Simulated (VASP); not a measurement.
VASP runs on NaF (rock salt) share one base input (PBE GGA, plane waves, VASP's PBE PAW potentials (set 64)) and change the settings named in each case.

### KPOINTS
```
Automatic mesh
0
Gamma
9 9 9
0 0 0
```

### INCAR
```
ALGO=Normal
EDIFF=1E-6
ENCUT=520
GGA=PE
ISIF=2
ISMEAR=0
LASPH=.TRUE.
LCHARG=.FALSE.
LREAL=.FALSE.
LWAVE=.FALSE.
NELM=100
PREC=Accurate
SIGMA=0.05
SYSTEM=NaF
```

### POSCAR
```
NaF
1
    0.0000000000     2.3613000000     2.3613000000
    2.3613000000     0.0000000000     2.3613000000
    2.3613000000     2.3613000000     0.0000000000
Na F
1 1
Direct
  0.0000000000   0.0000000000   0.0000000000
  0.5000000000   0.5000000000   0.5000000000
```

POTCAR, in this order: Na_pv F (PBE.64 set). Program: vasp_std.

```
change                                gap on the mesh (eV)  irreducible k-points
------------------------------------  --------------------  --------------------
base run                                              6.00                    35
KPOINTS 6×6×6 Monkhorst-Pack mesh                     6.26                    28
KPOINTS 7×7×7 Monkhorst-Pack mesh                     6.00                    20
KPOINTS 8×8×8 Monkhorst-Pack mesh                     6.15                    60
KPOINTS 11×11×11 Monkhorst-Pack mesh                  6.00                    56
```

The compound is NaF in the rock salt structure. The cell was not relaxed at this level.
